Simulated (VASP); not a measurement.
Given:

```yaml
crystal:
  lattice:
    - [0.00000, 2.51046, 2.51046]
    - [2.51046, 0.00000, 2.51046]
    - [2.51046, 2.51046, 0.00000]
  atoms:
    - { symbol: Hf, position: [0.00000, 0.00000, 0.00000] }
    - { symbol: O, position: [0.25000, 0.25000, 0.25000] }
    - { symbol: O, position: [0.73506, 0.76494, 0.73506] }
```

Computed with PBEsol GGA, VASP's PBE PAW potentials (set 64) (plane waves; VASP). Run with 600 eV cut-off, 8×8×8 Γ-centred mesh, Gaussian smearing of 0.050 eV, potentials Hf_pv O.

Question: Which forces act on the atoms, in eV/Å?

Answer: 
```
atom     Fx      Fy     Fz
----  -----  ------  -----
Hf1   0.000  -0.229  0.000
O2    0.000  -0.656  0.000
O3    0.000   0.885  0.000
```

Question: Give the stress tensor in GPa (positive for a compressed cell).

Answer: 
```
 0.00   0.00  -3.09
 0.00   0.55   0.00
-3.09   0.00   0.00
```
The pressure is its mean diagonal, 0.18 GPa.

The compound is HfO2 in the fluorite structure, the high-temperature cubic form, which is unstable at 0 K; the monoclinic form is the stable one. This cell was strained or had an atom moved on purpose.
